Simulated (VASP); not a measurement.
MnF2 (rutile): the bulk modulus from VASP (plane waves, PAW) at several levels of theory. Static lattice, third-order Birch-Murnaghan fit over five volumes. The SCAN energies scatter about their fit, which gives a pressure derivative of only 2.0 (3.7 to 5.0 at the other levels), so SCAN's bulk modulus is rough and its small differences from PBEsol and r2SCAN aren't significant.

```json
[
 {"level": "LDA", "bulk modulus (GPa)": "108"},
 {"level": "PBE", "bulk modulus (GPa)": "83.3"},
 {"level": "PBEsol", "bulk modulus (GPa)": "93.1"},
 {"level": "SCAN", "bulk modulus (GPa)": "94.0"},
 {"level": "r2SCAN", "bulk modulus (GPa)": "94.5"}
]
```

The cell of the LDA run:

```
MnF2
1.0
    4.77087     0.00000     0.00000
    0.00000     4.77087     0.00000
    0.00000     0.00000     3.21894
Mn F
2 4
Direct
  0.00000   0.00000   0.00000
  0.50000   0.50000   0.50000
  0.30196   0.30196   0.00000
  0.80196   0.19804   0.50000
  0.19804   0.80196   0.50000
  0.69804   0.69804   0.00000
```
Antiferromagnetic order, with site moments (μB, in the order of the record's atoms Mn Mn F F F F): 4.4 -4.4 0.0 0.0 0.0 0.0.

Only levels that ran to the end are used. Left out are those held back, those with too coarse a band path, GW runs whose mesh misses a band edge, hybrids' fits of cells that aren't cubic and levels without matching references; a question may draw on a part of the rest.

The compound is MnF2 in the rutile structure.
